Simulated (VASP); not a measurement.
Computed with PBE GGA with D3 dispersion (Becke-Johnson damping), VASP's PBE PAW potentials (set 64) (plane waves; VASP 6.6.1).

A VASP calculation is set up with these files.

File KPOINTS:
```
Automatic mesh
0
Gamma
6 6 1
0 0 0
```

INCAR:
```
! general
SYSTEM  = C on Ag
PREC    = Normal
ENCUT   = 450
LREAL   = Auto
LASPH   = .TRUE.   ! aspherical one-centre terms
SYMPREC = 1E-4

! electronic loop
EDIFF   = 1E-6   ! SCF stop (eV)
NELM    = 100
NELMIN  = 4
ALGO    = Normal
LMAXMIX = 4

! smearing
ISMEAR  = 1
SIGMA   = 0.1   ! width (eV)

! functional
GGA     = PE   ! PBE
IVDW    = 12   ! D3, Becke-Johnson

! output
LWAVE   = .FALSE.
LCHARG  = .FALSE.
LORBIT  = 11   ! lm-projected
LVHAR   = .TRUE.

! other
LDIPOL  = .TRUE.
IDIPOL  = 3
DIPOL   = 0.5 0.5 0.5
```

POSCAR:
```
C on Ag
4.920
  1.0000000000   0.0000000000   0.0000000000
 -0.5000000000   0.8660254065   0.0000000000
  0.0000000000   0.0000000000   5.0780666667
Ag C
12 8
Cartesian
  0.0000000000   0.0000000000   1.5126611184
  0.3331583036   0.0000000000   1.9907890539
  0.1667597274   0.2888363214   2.4646433190
  0.0000000000   0.0000000000   2.9391717822
 -0.0000005000   0.5773505597   1.5106959691
  0.3334208482   0.5775018512   1.9907890539
  0.6664805452   0.0000000000   2.4646433190
 -0.0000005000   0.5773505597   2.9442850530
  0.5000005000   0.2886748468   1.5106959691
 -0.1665791518   0.2885235553   1.9907890539
  0.6667597274   0.5771890851   2.4646433190
  0.5000005000   0.2886748468   2.9442850530
  0.2498887898   0.1441722428   3.5792315557
 -0.0000875706   0.2884961621   3.5792315557
 -0.0000005000   0.5773505597   3.5788717944
 -0.2501102102   0.7218531638   3.5792315557
  0.7501982807   0.1443247854   3.5792315557
  0.5000005000   0.2886748468   3.5788717944
  0.4999114294   0.5775292444   3.5792315557
  0.2501992807   0.7217006211   3.5792315557
```

POTCAR, in this order: Ag C (PBE.64 set). Program: vasp_std. Read from the step before: WAVECAR.

The resulting files:

OSZICAR:
```
       N       E                     dE             d eps       ncg     rms          rms(c)
DAV:   1    -0.103933512847E+03   -0.10393E+03   -0.14097E-02  1848   0.942E-01    0.152E-01
DAV:   2    -0.103948545597E+03   -0.15033E-01   -0.17116E-01  1940   0.337E+00    0.422E-01
DAV:   3    -0.103930840716E+03    0.17705E-01   -0.87313E-02  1970   0.230E+00    0.181E-02
DAV:   4    -0.103930889597E+03   -0.48882E-04   -0.46143E-04  1450   0.658E-02    0.602E-03
DAV:   5    -0.103930889235E+03    0.36219E-06   -0.99896E-06  1480   0.173E-02
   1 F= -.11103780E+03 E0= -.11103448E+03  d E =-.995588E-02
```

File OUTCAR:
```
------------------------ aborting loop because EDIFF is reached ----------------------------------------
 Edisp (eV)   -7.10691
  FORCE on cell =-STRESS in cart. coord.  units (eV):
  Direction    XX          YY          ZZ          XY          YZ          ZX
  --------------------------------------------------------------------------------------
  Total       5.43027     5.43027     2.01521     0.00000     0.00000    -0.00000
  in kB      16.61144    16.61144     6.16462     0.00000     0.00000    -0.00000
  external pressure =       13.13 kB  Pullay stress =        0.00 kB
  volume of cell :      523.75
      direct lattice vectors                 reciprocal lattice vectors
     4.920000000  0.000000000  0.000000000     0.203252033  0.117347615  0.000000000
    -2.460000000  4.260845000  0.000000000     0.000000000  0.234695231  0.000000000
     0.000000000  0.000000000 24.984088000     0.000000000  0.000000000  0.040025475
 POSITION                                       TOTAL-FORCE (eV/Angst)
 -----------------------------------------------------------------------------------
      0.00000      0.00000      7.44229         0.000000     -0.000000     -0.118035
      1.63914      0.00000      9.79468         0.003170     -0.000000     -0.020240
      0.82046      1.42107     12.12605         0.002045      0.003542      0.033958
      0.00000      0.00000     14.46073         0.000000      0.000000      0.021195
     -0.00000      2.84056      7.43262         0.000000      0.000000     -0.088171
      1.64043      2.84131      9.79468        -0.001585     -0.002745     -0.020240
      3.27908      0.00000     12.12605        -0.004090      0.000000      0.033958
     -0.00000      2.84056     14.48588         0.000000      0.000000      0.000353
      2.46000      1.42028      7.43262         0.000000      0.000000     -0.088171
     -0.81957      1.41954      9.79468        -0.001585      0.002745     -0.020240
     -1.63954      2.83977     12.12605         0.002045     -0.003542      0.033958
      2.46000      1.42028     14.48588         0.000000      0.000000      0.000353
      1.22945      0.70933     17.60982         0.008634      0.048689      0.046593
     -0.00043      1.41940     17.60982         0.037849      0.031822      0.046593
     -0.00000      2.84056     17.60805         0.000000      0.000000     -0.024116
     -1.23054      3.55152     17.60982         0.008634     -0.048689      0.046593
      3.69098      0.71008     17.60982        -0.046483     -0.016867      0.046593
      2.46000      1.42028     17.60805         0.000000      0.000000     -0.024116
      2.45956      2.84144     17.60982         0.037849     -0.031822      0.046593
      1.23098      3.55077     17.60982        -0.046483      0.016867      0.046593
 -----------------------------------------------------------------------------------
    total drift:                                0.000004      0.000007      0.038254
  FREE ENERGIE OF THE ION-ELECTRON SYSTEM (eV)
  ---------------------------------------------------
  free  energy   TOTEN  =      -111.0377969690 eV

  energy  without entropy=     -111.0278410932  energy(sigma->0) =     -111.03447834

 total charge

# of ion       s       p       d       tot
------------------------------------------
    1        0.442   0.246   9.172   9.859
    2        0.431   0.318   9.170   9.919
    3        0.430   0.320   9.171   9.921
    4        0.444   0.249   9.178   9.872
    5        0.441   0.244   9.172   9.857
    6        0.431   0.318   9.170   9.919
    7        0.430   0.320   9.171   9.921
    8        0.443   0.248   9.177   9.868
    9        0.441   0.244   9.172   9.857
   10        0.431   0.318   9.170   9.919
   11        0.430   0.320   9.171   9.921
   12        0.443   0.248   9.177   9.868
   13        0.867   1.795   0.000   2.662
   14        0.867   1.795   0.000   2.662
   15        0.866   1.793   0.000   2.659
   16        0.867   1.795   0.000   2.662
   17        0.867   1.795   0.000   2.662
   18        0.866   1.793   0.000   2.659
   19        0.867   1.795   0.000   2.662
   20        0.867   1.795   0.000   2.662
--------------------------------------------------
tot         12.169  17.750 110.072 139.991
```
(Selected blocks of OUTCAR.)

This is a static run: the atoms and cell are held fixed, and forces of up to 0.118 eV/Å remain.  At this cut-off the stress carries a Pulay error, which pulls relaxed volumes low.

The cell is a stack of two materials on one in-plane lattice: a graphene sheet on four Ag(111) layers, with vacuum. The silver is compressed in the plane to fit the graphene, so the stress isn't that of unstrained silver.
